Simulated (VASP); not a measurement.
Given:

```
ZnS
1.0
    1.90292    -3.29596     0.00000
    1.90292     3.29596     0.00000
    0.00000     0.00000     6.23287
Zn S
2 2
Cartesian
  1.90292  -1.09866   3.11717
  1.90292   1.09866   0.00074
  1.90292  -1.09866   5.45303
  1.90292   1.09866   2.33659
```

These are PBE GGA with D3 dispersion (zero damping), VASP's PBE PAW potentials (set 64) (plane waves; VASP) values and carry that method's errors. Run with 520 eV cut-off, 8×8×4 Γ-centred mesh, tetrahedra with Blöchl corrections, potentials Zn S.

The cores are frozen, which limits the accuracy of field gradients.

### Question
Give the principal components of the electric field gradient (V/Å²) and the asymmetry η at each nucleus.

### Answer

```
atom   Vxx   Vyy  Vzz     η
----  ----  ----  ---  ----
Zn1   -0.3  -0.3  0.5  0.03
Zn2   -0.3  -0.3  0.5  0.03
S3    -1.1  -1.1  2.2  0.00
S4    -1.1  -1.1  2.2  0.00
```

The compound is ZnS in the wurtzite structure, the high-temperature form. It was relaxed first. Every atom lies on a threefold axis, so Vxx = Vyy and η is zero by symmetry: the 0.03 at Zn is numerical noise.
